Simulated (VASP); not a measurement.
Consider the following.

```
Re16O
1.0
    5.54474     0.00000     0.00000
    2.77237     4.80188     0.00000
    0.00000     0.00000    20.81039
Re O
16 1
Cartesian
  0.00000   1.60063   7.04074
  2.77237   1.60063   7.04074
  1.38618   4.00157   7.04074
  4.15855   4.00157   7.04074
  0.00000   0.00000   9.28370
  2.77237   0.00000   9.28370
  1.38618   2.40094   9.28370
  4.15855   2.40094   9.28370
  0.00000   1.60063  11.52669
  2.77237   1.60063  11.52669
  1.38618   4.00157  11.52669
  4.15855   4.00157  11.52669
  0.00000   0.00000  13.76965
  2.77237   0.00000  13.76965
  1.38618   2.40094  13.76965
  4.15855   2.40094  13.76965
  1.38619   0.80032  15.07923
```

Calculation: PBE GGA, VASP's PBE PAW potentials (set 64) (plane waves; VASP). Numerical set-up: PREC = Normal, EDIFF = 1E-5, 400 eV cut-off, 6×6×1 Γ-centred mesh, first-order Methfessel-Paxton smearing of 0.10 eV, potentials Re O.

### Question
The ions are relaxed. What does this cell relax into?

### Answer

```
Re16O
1.0
    5.54474     0.00000     0.00000
    2.77237     4.80188     0.00000
    0.00000     0.00000    20.81039
Re O
16 1
Cartesian
  5.54532   1.60029   7.12869
  2.77178   1.60029   7.12869
  6.93092   4.00157   7.14448
  4.15855   4.00225   7.12869
  0.00300   0.00173   9.23514
  2.76937   0.00173   9.23514
  1.38618   2.39748   9.23514
  4.15855   2.40094   9.23000
  5.54935   1.59797  11.58695
  2.76776   1.59797  11.58695
  6.93092   4.00157  11.51195
  4.15855   4.00689  11.58695
  8.28055   4.78078  13.74205
  5.58130   4.78078  13.74205
  6.93092   2.44316  13.74205
  4.15855   2.40094  13.60524
  1.38619   0.80032  14.99216
```

### Question
How much energy does the relaxation gain?

### Answer
The energy (σ→0) changes by -52.1 meV/atom, in 13 ionic steps.

The cell is a thin slab with vacuum, built from Re (hcp): (001) face, O adsorbed.
